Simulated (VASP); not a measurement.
Here is the system:

```
CELL_PARAMETERS angstrom
      0.00000     2.24131     2.24131
      2.24131     0.00000     2.24131
      2.24131     2.24131     0.00000
ATOMIC_POSITIONS crystal
  Nb 0.00000 0.00000 0.00000
  C  0.49442 0.50558 0.50558
```

These are PBE GGA, VASP's PBE PAW potentials (set 64) (plane waves; VASP 6.6.1) values and carry that method's errors. Run with 600 eV cut-off, 14×14×14 Γ-centred mesh, first-order Methfessel-Paxton smearing of 0.10 eV, potentials Nb_sv C.

### Question
Give the force on each atom (eV/Å).

### Answer

```csv
atom,Fx,Fy,Fz
Nb1,0.263,0.000,0.000
C2,-0.263,0.000,0.000
```

### Question
Give the stress tensor in GPa (positive for a compressed cell).

### Answer

```
 0.15   0.00   0.00
 0.00  -0.08   0.00
 0.00   0.00  -0.08
```
The pressure is its mean diagonal, -0.01 GPa.

The compound is NbC in the rock salt structure. This cell was strained or had an atom moved on purpose. The electron count is odd and the run is not spin-polarised, which forces a metal.
